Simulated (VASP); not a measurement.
Input:

```yaml
crystal:
  lattice:
    - [3.50378, 0.00000, 0.00000]
    - [-1.75189, 3.03436, 0.00000]
    - [0.00000, 0.00000, 15.61590]
  atoms:
    - { symbol: Ga, position: [0.33333, 0.66667, 0.32645] }
    - { symbol: Ga, position: [0.66667, 0.33333, 0.67355] }
    - { symbol: Ga, position: [0.66667, 0.33333, 0.82645] }
    - { symbol: Ga, position: [0.33333, 0.66667, 0.17355] }
    - { symbol: S, position: [0.33333, 0.66667, 0.89315] }
    - { symbol: S, position: [0.66667, 0.33333, 0.10685] }
    - { symbol: S, position: [0.66667, 0.33333, 0.39315] }
    - { symbol: S, position: [0.33333, 0.66667, 0.60685] }
```

The numbers are results of HSE06 screened hybrid, VASP's PBE PAW potentials (set 64) (plane waves; VASP), not measurements. Settings: 300 eV cut-off, 5×5×1 Γ-centred mesh, Fermi-Dirac smearing of 0.020 eV, potentials Ga_d S.

At this cut-off the stress carries a Pulay error, which pulls relaxed volumes low.

**Question.** Give the stress tensor in GPa (positive for a compressed cell).

**Answer.** 
```
6.73  0.00  0.00
0.00  6.73  0.00
0.00  0.00  6.16
```
The pressure is its mean diagonal, 6.54 GPa.

The structure comes from a computed database's GaS entry; how it stands against other phases isn't given here. The cell was not relaxed at this level.
